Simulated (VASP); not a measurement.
Consider the following.

```
CELL_PARAMETERS angstrom
      0.00000     3.11288     3.11288
      3.11288     0.00000     3.11288
      3.11288     3.11288     0.00000
ATOMIC_POSITIONS crystal
  Ba 0.00000 0.00000 0.00000
  F  0.25000 0.25000 0.25000
  F  0.75000 0.75000 0.75000
```

Method: r2SCAN meta-GGA, VASP's PBE PAW potentials (set 64) (plane waves; VASP). Numerical set-up: 600 eV cut-off, 6×6×6 Γ-centred mesh, Gaussian smearing of 0.050 eV, potentials Ba_sv F.

Stress in GPa, positive for a compressed cell; the cube axes lie along x, y and z, and the ions stay on their sites.

```
strain                                      σxx    σyy    σzz
----------------------------------------  -----  -----  -----
none                                      -0.02  -0.02  -0.02
εxx = +0.5 %, εyy = +0.5 %, εzz = +0.5 %  -0.90  -0.90  -0.90
εxx = +0.5 %, εzz = +0.5 %                -0.69  -0.45  -0.69
```

Q: Fit C11 and C12 to these rows, and predict the stress for εxx = -4.0 %, εyy = -4.0 %, εzz = -4.0 %.

A: Least squares on Δσ_i = −C11 ε_i − C12 (ε_j + ε_k) over all components shown gives C11 = 91 GPa and C12 = 43 GPa, and so σxx, σyy, σzz = 7.03, 7.03, 7.03 GPa. The run gave 10.05, 10.05, 10.05 GPa; the difference holds the non-linear terms and numerical noise.

Left out are shears, moved atoms, failed runs and, from the fit, strains over 2.5 %.

The compound is BaF2 in the fluorite structure.
